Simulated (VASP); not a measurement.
**VASP 6.6.1 run: SrZrO$_{3}$**

INCAR

```
LCHARG = .FALSE.
LREAL = .FALSE.
SIGMA = 0.8
IBRION = -1
NBANDS = 28
LWAVE = .FALSE.
PREC = Accurate
ISMEAR = 1
ENCUT = 520
ISIF = 2
LASPH = .TRUE.
GGA = PE
NELM = 61
NSW = 0
EDIFF = 1E-7
```

KPOINTS

```
KPOINTS created by Atomic Simulation Environment
0
Gamma
6 6 6
0 0 0
```

POSCAR

```
Sr Zr O
 1.0000000000000000
     3.9817608911000000    0.0000000000000000    0.0000000000000000
     0.0000000000000000    3.9817608911000000    0.0000000000000000
     0.0000000000000000    0.0000000000000000    4.2333288221999998
 Sr  Zr  O
   1   1   3
Cartesian
  0.0000000000000000  0.0000000000000000  0.0000000000000000
  1.9908804455500000  1.9908804455500000  2.1166644110999999
  1.9908804455500000  1.9908804455500000  0.0000000000000000
  1.9908804455500000  0.0000000000000000  2.1166644110999999
  0.0000000000000000  1.9908804455500000  2.1166644110999999
```

The recommended PBE PAW datasets give the neutral cell 40 valence electrons.

Command

```
mpirun -np 1 vasp_std
```

OSZICAR

```
N       E                     dE             d eps       ncg     rms          rms(c)
DAV:   1     0.307283866919E+03    0.30728E+03   -0.22614E+04  2240   0.144E+03
DAV:   2    -0.275127053859E+02   -0.33480E+03   -0.32556E+03  2736   0.362E+02
DAV:   3    -0.475742962052E+02   -0.20062E+02   -0.19981E+02  3548   0.808E+01
DAV:   4    -0.481037589927E+02   -0.52946E+00   -0.52895E+00  3224   0.107E+01
DAV:   5    -0.481097170042E+02   -0.59580E-02   -0.59570E-02  3160   0.110E+00    0.363E+01
DAV:   6    -0.408768140060E+02    0.72329E+01   -0.35640E+01  2804   0.366E+01    0.182E+01
DAV:   7    -0.408719432025E+02    0.48708E-02   -0.23347E+00  3032   0.848E+00    0.117E+01
DAV:   8    -0.408744723908E+02   -0.25292E-02   -0.34196E-01  2692   0.442E+00    0.109E+00
DAV:   9    -0.408607695774E+02    0.13703E-01   -0.10219E-01  2936   0.201E+00    0.516E-01
DAV:  10    -0.408606527986E+02    0.11678E-03   -0.13132E-02  3028   0.721E-01    0.459E-01
DAV:  11    -0.408611546513E+02   -0.50185E-03   -0.27596E-03  3132   0.385E-01    0.111E-01
DAV:  12    -0.408611647367E+02   -0.10085E-04   -0.27941E-04  2748   0.125E-01    0.341E-02
DAV:  13    -0.408611858441E+02   -0.21107E-04   -0.54307E-05  2840   0.528E-02    0.116E-02
DAV:  14    -0.408611876273E+02   -0.17832E-05   -0.62037E-06  3248   0.175E-02    0.118E-02
DAV:  15    -0.408611872881E+02    0.33914E-06   -0.94812E-07  3256   0.648E-03    0.303E-03
DAV:  16    -0.408611870627E+02    0.22545E-06   -0.18432E-07  2228   0.312E-03    0.758E-04
DAV:  17    -0.408611870444E+02    0.18310E-07   -0.27342E-08  1544   0.134E-03
   1 F= -.40861187E+02 E0= -.40914953E+02  d E =0.161299E+00
```

From OUTCAR

```
k-points           NKPTS =     40   k-points in BZ     NKDIM =     40   number of bands    NBANDS=     28

   NELECT =      40.0000    total number of electrons

   dimension x,y,z NGX =    30 NGY =   30 NGZ =   32
   dimension x,y,z NGXF=    60 NGYF=   60 NGZF=   64

  energy-cutoff  :      520.00
  volume of cell :       67.12
      direct lattice vectors                 reciprocal lattice vectors
     3.981760891  0.000000000  0.000000000     0.251145166  0.000000000  0.000000000
     0.000000000  3.981760891  0.000000000     0.000000000  0.251145166  0.000000000
     0.000000000  0.000000000  4.233328822     0.000000000  0.000000000  0.236220724

 k-points in reciprocal lattice and weights: KPOINTS created by Atomic Simulation Env
   0.00000000  0.00000000  0.00000000       0.005
   0.16666667  0.00000000  0.00000000       0.019
   0.33333333  0.00000000  0.00000000       0.019
   0.50000000  0.00000000  0.00000000       0.009
   0.16666667  0.16666667  0.00000000       0.019
   0.33333333  0.16666667  0.00000000       0.037
   0.50000000  0.16666667  0.00000000       0.019
   0.33333333  0.33333333  0.00000000       0.019
   ...

 E-fermi :   4.4593

 k-point     1 :       0.0000    0.0000    0.0000
  band No.  band energies     occupation
      1     -42.2732      2.00000
      2     -29.0520      2.00000
      3     -20.6304      2.00000
      4     -20.6304      2.00000
      5     -20.4771      2.00000
      6     -12.6198      2.00000
      7     -12.3480      2.00000
      8     -11.8832      2.00000
      9     -11.0580      2.00000
     10     -10.9884      2.00000
     11     -10.9884      2.00000
     12       2.1711      2.00040
     13       2.5476      2.00374
     14       2.5476      2.00374
     15       2.9599      2.02349
     16       3.2384      2.05294
     17       3.2384      2.05294
     18       3.9236      1.89766
     19       4.0888      1.69836
     20       4.0888      1.69836
     21       7.6212     -0.00000
     22       7.6212     -0.00000
     23       7.8705     -0.00000
     24       9.0544     -0.00000
     25       9.1646     -0.00000
     26       9.5139     -0.00000
     27      12.2439     -0.00000
     28      12.6824     -0.00000

 k-point     2 :       0.1667    0.0000    0.0000
  band No.  band energies     occupation
      1     -42.2712      2.00000
      2     -29.0487      2.00000
      3     -20.7570      2.00000
      4     -20.6269      2.00000
      5     -20.4733      2.00000
      6     -12.6212      2.00000
      7     -12.0723      2.00000
      8     -11.9350      2.00000
      9     -11.0529      2.00000
     10     -10.9819      2.00000
     11     -10.8017      2.00000
     12       2.0797      2.00022
     13       2.1827      2.00043
     14       2.3872      2.00153
     15       2.6662      2.00679
     16       2.9701      2.02436
     17       2.9850      2.02567
     18       3.1787      2.04606
     19       3.8601      1.95168
     20       4.0419      1.76359
     21       7.7394     -0.00000
     22       8.3481     -0.00000
     23       8.5725     -0.00000
     24       9.4823     -0.00000
     25       9.7573     -0.00000
     26       9.9429     -0.00000
     27      12.3736     -0.00000
     28      12.4467     -0.00000

 ...

  Total        9.1350746      9.1350746      1.2878319      0.0000000      0.0000000      0.0000000
  in kB      218.0671886    218.0671886     30.7423751      0.0000000      0.0000000      0.0000000
  external PRESSURE =     155.6255841 kB  Pullay stress =       0.0000000 kB

 POSITION                                       TOTAL-FORCE (eV/Angst)
 -----------------------------------------------------------------------------------
      0.00000      0.00000      0.00000         0.000000      0.000000      0.000000
      1.99088      1.99088      2.11666         0.000000      0.000000      0.000000
      1.99088      1.99088      0.00000         0.000000      0.000000      0.000000
      1.99088      0.00000      2.11666         0.000000      0.000000      0.000000
      0.00000      1.99088      2.11666         0.000000      0.000000      0.000000
 -----------------------------------------------------------------------------------
    total drift:                                0.000000      0.000000     -0.000000

  FREE ENERGIE OF THE ION-ELECTRON SYSTEM (eV)
  ---------------------------------------------------
  free  energy   TOTEN  =       -40.8611870444 eV

  energy  without entropy=      -41.0224862784  energy(sigma->0) =      -40.91495346
```

It converged. Results: gap between bands v and c on the k mesh 3.37 eV; least direct gap on the k mesh 3.53 eV; pressure 15.6 GPa. Band v is the last that the valence electrons fill when counted band by band, and c is the next.

These settings aren't sound, so the numbers aren't properties of the crystal.

The fault: smearing far too wide.

On sound settings PBE gives a gap of 3.32 eV on its mesh and a pressure of 15.9 GPa for the intended cell. This run's energy (σ→0) differs from it by 4 meV an atom.

The run took about 52 s on one core of a shared host (Intel Xeon Platinum 8488C) and held 0.23 GiB at most.
